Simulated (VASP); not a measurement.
# Gap, carriers and strain in H2Pt, part 3 of 3

The runs below take H2Pt at its given cell and follow the band edges through several levels. The cell is generated by rule, not measured, and may not be a known phase.

VASP 6.6.1, plane waves and PAW; the level of theory is named at each step.

So far. Step 3 (Bands on a dense mesh): At -7.7 GPa the cell is away from the equilibrium volume of this level: left free, it would shrink.

The structure was built from a prototype and need not be the compound's stable phase.

## 5. Orbitals for bands with HSE06

This step: PBE; plane waves and PAW (Pt, H); invented cell (VASP 6.6.1).

The hybrid starts from PBE orbitals, which saves many expensive cycles.

INCAR

```
SYSTEM = H2Pt
PREC = Accurate
ENCUT = 400
EDIFF = 1E-05
NELM = 100
ISMEAR = 0
SIGMA = 0.02
LREAL = .FALSE.
ALGO = Normal
GGA = PE
NBANDS = 12
LASPH = .TRUE.
LORBIT = 11
LWAVE = .TRUE.
LCHARG = .FALSE.
KPAR = 4
```

POSCAR

```
H2Pt
1.0
    3.0405589800      0.0000000000      0.0000000000
   -1.5202794900      2.6332013180      0.0000000000
    0.0000000000      0.0000000000      5.3826100000
Pt H
1 2
Direct
    0.0000000000      0.0000000000      0.0000000000
    0.3333333330      0.6666666670      0.1344528460
    0.6666666670      0.3333333330      0.8655471540
```

KPOINTS

```
Automatic mesh
0
Gamma
6 6 4
0 0 0
```

PAW data sets: Pt and H (PBE family, release 64).

On the command line:

```sh
$ mpirun -np 4 vasp_std
```

Standard output:

```text
[... set-up lines as in an earlier step ...]
 entering main loop
       N       E                     dE             d eps       ncg     rms          rms(c)
DAV:   1     0.368759E+02    0.36876E+02   -0.45713E+03   600   0.663E+02
DAV:   2    -0.116350E+02   -0.48511E+02   -0.45174E+02   680   0.156E+02
DAV:   3    -0.127770E+02   -0.11420E+01   -0.11270E+01   700   0.235E+01
DAV:   4    -0.127863E+02   -0.93296E-02   -0.93222E-02   648   0.228E+00
DAV:   5    -0.127865E+02   -0.21067E-03   -0.21067E-03   684   0.357E-01    0.115E+01
DAV:   6    -0.123292E+02    0.45732E+00   -0.20258E+00   636   0.100E+01    0.562E+00
DAV:   7    -0.122962E+02    0.32965E-01   -0.78121E-02   608   0.205E+00    0.270E+00
DAV:   8    -0.122875E+02    0.86884E-02   -0.15026E-02   664   0.716E-01    0.169E-01
DAV:   9    -0.122878E+02   -0.24720E-03   -0.68562E-04   608   0.217E-01    0.666E-02
DAV:  10    -0.122879E+02   -0.12539E-03   -0.24128E-04   600   0.104E-01    0.244E-02
DAV:  11    -0.122879E+02   -0.61361E-05   -0.54375E-06   644   0.190E-02
   1 F= -.12287900E+02 E0= -.12287686E+02  d E =-.428506E-03
 writing wavefunctions
```

Elapsed: 4 s, on 4 MPI ranks of Intel Xeon Platinum 8488C (Sapphire Rapids), shared host; peak memory 0.53 GiB.

From OUTCAR (step 5):

```text
   k-points           NKPTS =     24   k-points in BZ     NKDIM =     24   number of bands    NBANDS=     12

   NELECT =      12.0000    total number of electrons

 E-fermi :   1.4311

 k-point     1 :       0.0000    0.0000    0.0000
  band No.  band energies     occupation
    ...
      3      -1.8078      2.00000
      4      -1.2804      2.00000
      5      -1.2344      2.00000
      6       0.1464      2.00000
      7       0.1464      2.00000
      8       7.1406      0.00000
      9       9.1077      0.00000
     10      14.7190      0.00000
     11      18.0440      0.00000
     12      18.9759      0.00000

  Total       -2.5219091     -2.5219091     -0.3984527     -0.0000000      0.0000000      0.0000000
  in kB      -93.7582740    -93.7582739    -14.8134741     -0.0000000      0.0000000      0.0000000
  external PRESSURE =     -67.4433407 kB  Pullay stress =       0.0000000 kB

 POSITION                                       TOTAL-FORCE (eV/Angst)
 -----------------------------------------------------------------------------------
      0.00000      0.00000      0.00000         0.000000      0.000000      0.000000
     -0.00000      1.75547      0.72371         0.000000      0.000000     -0.157053
      1.52028      0.87773      4.65890        -0.000000     -0.000000      0.157053
 -----------------------------------------------------------------------------------
    total drift:                               -0.000000     -0.000000     -0.000000

  FREE ENERGIE OF THE ION-ELECTRON SYSTEM (eV)
  ---------------------------------------------------
  free  energy   TOTEN  =       -12.2879002805 eV

  energy  without entropy=      -12.2874717741  energy(sigma->0) =      -12.28768603

[... 6 parts as in an earlier step ...]

[... 10 further parts left out ...]
```

The k-mesh is coarse for a metal.

Read from the output:

| Quantity | Value |
| --- | --- |
| SCF cycles | 11 |
| bands | 12 |
| irreducible k-points | 24 |
| free energy (TOTEN) | -12.29 eV |
| energy at zero smearing | -12.29 eV |
| Fermi energy | 1.431 eV |
| pressure | -6.744 GPa |

Force by atom:

```
atom  x (eV/Å)  y (eV/Å)  z (eV/Å)   size
 Pt1     0.000     0.000     0.000  0.000
  H2     0.000     0.000    -0.157  0.157
  H3     0.000     0.000     0.157  0.157
```

The run ends at a pressure of -6.74 GPa, with forces up to 0.16 eV/Å.

## 6. Bands with HSE06

This step: HSE06; plane waves and PAW (Pt, H); invented cell (VASP 6.6.1).

A quarter of screened exact exchange corrects much of the semilocal gap error; its cost forces a coarser mesh.

INCAR

```
SYSTEM = H2Pt
PREC = Accurate
ENCUT = 400
EDIFF = 1E-06
NELM = 100
ISMEAR = 0
SIGMA = 0.02
LREAL = .FALSE.
ALGO = Normal
LHFCALC = .TRUE.
AEXX = 0.25
GGA = PE
HFSCREEN = 0.2
LASPH = .TRUE.
NBANDS = 12
PRECFOCK = Fast
LORBIT = 11
LWAVE = .FALSE.
LCHARG = .FALSE.
KPAR = 4
ISIF = 2
```

POSCAR is that of step 5.

KPOINTS is that of step 5.

KPOINTS_OPT

```
Line mode
8
Line-mode
Reciprocal
  0.00000000   0.00000000   0.00000000 GAMMA
  0.50000000   0.00000000   0.00000000 M

  0.50000000   0.00000000   0.00000000 M
  0.33333333   0.33333333   0.00000000 K

  0.33333333   0.33333333   0.00000000 K
  0.00000000   0.00000000   0.00000000 GAMMA

  0.00000000   0.00000000   0.00000000 GAMMA
  0.00000000   0.00000000   0.50000000 A

  0.00000000   0.00000000   0.50000000 A
  0.50000000   0.00000000   0.50000000 L

  0.50000000   0.00000000   0.50000000 L
  0.33333333   0.33333333   0.50000000 H

  0.33333333   0.33333333   0.50000000 H
  0.00000000   0.00000000   0.50000000 A

  0.50000000   0.00000000   0.50000000 L
  0.50000000   0.00000000   0.00000000 M

  0.33333333   0.33333333   0.00000000 K
  0.33333333   0.33333333   0.50000000 H
```

The WAVECAR or CHGCAR of an earlier step is read.

On the command line:

```sh
$ mpirun -np 4 vasp_std
```

Standard output:

```text
[banner, memory and clock lines left out]
running    4 mpi-ranks, on    1 nodes
 distrk:  each k-point on    1 cores,    4 groups
 distr:  one band on    1 cores,    1 groups

 POSCAR found type information on POSCAR PtH
 POSCAR found :  2 types and       3 ions
 LDA part: xc-table for (Slater+PW92), standard interpolation
 found WAVECAR, reading the header
 POSCAR, INCAR and KPOINTS ok, starting setup
 FFT: planning ... GRIDC
 FFT: planning ... GRID_SOFT
 FFT: planning ... GRID
 reading WAVECAR
 the WAVECAR file was read successfully
 initial charge from wavefunction
 entering main loop
       N       E                     dE             d eps       ncg     rms          rms(c)
DAV:   1    -0.143496E+02   -0.14350E+02   -0.50534E-01   604   0.445E+00    0.108E+00
DAV:   2    -0.143347E+02    0.14946E-01   -0.38412E-02   668   0.169E+00    0.657E-01
DAV:   3    -0.143343E+02    0.37024E-03   -0.14698E-02   684   0.833E-01    0.424E-01
DAV:   4    -0.143346E+02   -0.28161E-03   -0.59154E-04   664   0.155E-01    0.246E-01
DAV:   5    -0.143345E+02    0.80552E-04   -0.16313E-04   632   0.110E-01    0.137E-01
DAV:   6    -0.143345E+02    0.50573E-05   -0.34022E-05   644   0.451E-02    0.795E-02
DAV:   7    -0.143345E+02    0.23362E-05   -0.40154E-06   636   0.125E-02    0.479E-02
DAV:   8    -0.143345E+02    0.29445E-06   -0.24617E-06   616   0.871E-03
   1 F= -.14334522E+02 E0= -.14334308E+02  d E =-.428506E-03
 Start KPOINTS_OPT (optional k-point list driver)
k-point batch [1-24\72]
       N       E                     dE             ncg
DAV:   1     0.554900E+03   -0.64128E+04      600
DAV:   2    -0.815990E+03   -0.13709E+04      636
DAV:   3    -0.863934E+03   -0.47943E+02      708
DAV:   4    -0.864407E+03   -0.47365E+00      700
DAV:   5    -0.864413E+03   -0.61542E-02      692
DAV:   6    -0.864413E+03   -0.13447E-03      680
DAV:   7    -0.864413E+03   -0.39078E-05      620
DAV:   8    -0.864413E+03   -0.12095E-06      476
[...]
k-point batch [49-72\72]
       N       E                     dE             ncg
DAV:   1     0.546213E+03   -0.91172E+04      616
DAV:   2    -0.747165E+03   -0.12934E+04      664
DAV:   3    -0.792446E+03   -0.45281E+02      668
DAV:   4    -0.792910E+03   -0.46410E+00      700
DAV:   5    -0.792917E+03   -0.62568E-02      688
DAV:   6    -0.792917E+03   -0.14598E-03      684
DAV:   7    -0.792917E+03   -0.42039E-05      612
DAV:   8    -0.792917E+03   -0.16318E-06      440
```

Wall time 6.3 min (4 MPI ranks); peak memory 1.1 GiB; 25 min of CPU time.

From OUTCAR (step 6):

```text
   k-points           NKPTS =     24   k-points in BZ     NKDIM =    144   number of bands    NBANDS=     12

   NELECT =      12.0000    total number of electrons

  exchange ACFDT corr.  =         0.00000000  see jH, gK, PRB 81, 115126

 E-fermi :   1.2559

 k-point     1 :       0.0000    0.0000    0.0000
  band No.  band energies     occupation
    ...
      3      -2.7683      2.00000
      4      -2.3583      2.00000
      5      -1.6928      2.00000
      6      -0.6484      2.00000
      7      -0.6484      2.00000
      8       7.2817      0.00000
      9       9.7174      0.00000
     10      15.9334      0.00000
     11      18.7433      0.00000
     12      19.9805      0.00000

  Total       -3.2700108     -3.2700108     -0.6660645      0.0000000      0.0000000     -0.0000000
  in kB     -121.5708252   -121.5708251    -24.7626136      0.0000000      0.0000000     -0.0000000
  external PRESSURE =     -89.3014213 kB  Pullay stress =       0.0000000 kB

 POSITION                                       TOTAL-FORCE (eV/Angst)
 -----------------------------------------------------------------------------------
      0.00000      0.00000      0.00000         0.000000      0.000000      0.000000
     -0.00000      1.75547      0.72371        -0.000000      0.000000     -0.344917
      1.52028      0.87773      4.65890         0.000000     -0.000000      0.344917
 -----------------------------------------------------------------------------------
    total drift:                               -0.000000     -0.000000     -0.000000

  FREE ENERGIE OF THE ION-ELECTRON SYSTEM (eV)
  ---------------------------------------------------
  free  energy   TOTEN  =       -14.3345223319 eV

  energy  without entropy=      -14.3340938255  energy(sigma->0) =      -14.33430808

[... 7 parts as in an earlier step ...]

[... 9 further parts left out ...]
```

The PAW data sets were made with PBE, which is usual practice but a small mismatch for other functionals.

This step gave:

```yaml
scf_cycles: 8
free_energy_toten: -14.33 eV
energy_at_zero_smearing: -14.33 eV
fermi_energy: 1.256 eV
pressure: -8.930 GPa
```

Electronic bands along the path, in eV, zero at the Fermi level; # counts the bands kept:

```
          point     #3     #4     #5     #6     #7    #8     #9
              Γ  -4.02  -3.61  -2.95  -1.90  -1.90  6.03   8.46
0.57 of the way  -4.09  -2.97  -2.54  -2.26   2.56  7.20   7.91
              M  -4.80  -2.52  -2.48  -1.27   2.92  6.45   8.54
0.43 of the way  -4.56  -2.73  -2.50  -0.27   2.83  6.84   7.27
              K  -3.71  -3.71  -2.46   2.69   2.69  3.00   9.55
0.57 of the way  -3.86  -3.15  -2.73  -2.30   2.00  6.95   9.44
              Γ  -4.02  -3.61  -2.95  -1.90  -1.90  6.03   8.46
0.57 of the way  -4.02  -3.54  -3.13  -1.91  -1.91  5.64   9.96
              A  -4.02  -3.42  -3.33  -1.91  -1.91  5.48  11.95
0.43 of the way  -3.83  -3.13  -3.00  -2.14   0.76  6.84  10.51
              L  -4.84  -2.49  -2.43  -1.27   3.10  5.33   7.55
0.43 of the way  -4.59  -2.74  -2.41  -0.24   3.00  6.02   6.69
              H  -3.72  -3.72  -2.40   2.78   2.78  3.17   7.80
0.57 of the way  -3.92  -2.95  -2.73  -2.30   1.35  7.19   9.55
              A  -4.02  -3.42  -3.33  -1.91  -1.91  5.48  11.95
      jump to L  -4.84  -2.49  -2.43  -1.27   3.10  5.33   7.55
0.43 of the way  -4.82  -2.49  -2.47  -1.27   3.01  5.73   7.79
              M  -4.80  -2.52  -2.48  -1.27   2.92  6.45   8.54
      jump to K  -3.71  -3.71  -2.46   2.69   2.69  3.00   9.55
0.57 of the way  -3.72  -3.72  -2.42   2.74   2.74  3.10   8.34
              H  -3.72  -3.72  -2.40   2.78   2.78  3.17   7.80
```

The largest weight of each band there:

```
point       #3       #4       #5       #6       #7       #8       #9
    Γ  Pt 0.99  Pt 0.99   H 0.64  Pt 1.00  Pt 1.00  Pt 0.93   H 0.75
    M  Pt 0.98  Pt 1.00  Pt 0.99  Pt 1.00  Pt 0.96  Pt 0.84  Pt 0.68
    K  Pt 0.99  Pt 0.99  Pt 1.00  Pt 0.85  Pt 0.85  Pt 0.96  Pt 0.96
    Γ  Pt 0.99  Pt 0.99   H 0.64  Pt 1.00  Pt 1.00  Pt 0.93   H 0.75
    A  Pt 0.99   H 0.63  Pt 0.99  Pt 1.00  Pt 1.00   H 1.00  Pt 0.77
    L  Pt 0.98  Pt 0.99  Pt 1.00  Pt 1.00  Pt 0.96  Pt 0.89  Pt 0.76
```

The electronic bands as a text plot (rows in eV, shown from -8.0 to 6.5 only):

```
    6.2 |***  ***           ****     *       *        *    **
    5.6 |          *            *****   *  ***    *    ****
    5.0 |           *   *                **   *
    4.4 |               *                       **
    3.8 |             ** *                      ***
    3.2 |     *****  *                  ********         ********
    2.6 |    *     ***                         *   *         ****
    2.0 |                 **           *
    1.4 |   *       *                         *     **
    0.8 |             **    *         *         **
    0.1 |  *       *                         *        *
   -0.5 |               *            *            *
   -1.1 | *      **          *             **          * ****
   -1.7 |**   ***        *   ********   ***        *   **
   -2.3 |  *************  ***        ******************  ********
   -2.9 |** *****  *    ****  ****   ****   **    *****
   -3.5 |****       ****    **********        ****    ***    ****
   -4.1 |**  **    ** ****** ******** **      * ****** **
   -4.7 | *    ****          *      *   ******         * ****
   -5.3 |  *     **                  *     **            ****
   -5.9 |   *  **           *         *  **           *
   -6.5 |    **    **     **           **    **     **
   -7.1 |            *****                     *****         ****
   -7.7 |          ** ***                    ** ***
         Γ       M   K         Γ   A       L   H        A|L M|K H
```

Force by atom:

```
atom  x (eV/Å)  y (eV/Å)  z (eV/Å)   size
 Pt1     0.000     0.000     0.000  0.000
  H2     0.000     0.000    -0.345  0.345
  H3     0.000     0.000     0.345  0.345
```

The largest force, 0.34 eV/Å, shows that the atoms would still move at this level, mesh and basis.

## 7. What came out

| Property | Result |
| --- | --- |
| gap, PBE | none |
| gap with spin-orbit coupling | none |
| gap, HSE06 without spin-orbit coupling | none |

At this level the bands overlap or touch. Masses were not obtained, since there is no gap at this level. The strain response was not obtained, since there is no gap at this level.

[Long decimals in the printed logs are rounded to 6 places.]

[Lines on the potential files, build, host, timing and source positions are cut from VASP's logs without a mark.]

[Logs are printed without paths, hosts, clocks, repeated set-up lines and the standing remarks that a program may print on its own settings, such as how far it seeks lower states.]

[Hosts, paths, dates, database ids (printed as entryN), source tags and the programs' standing remarks are cut or masked in the printed files.]

[In band tables of VASP the shares of atoms and orbitals are scaled to a sum of 1 inside the atoms' spheres.]
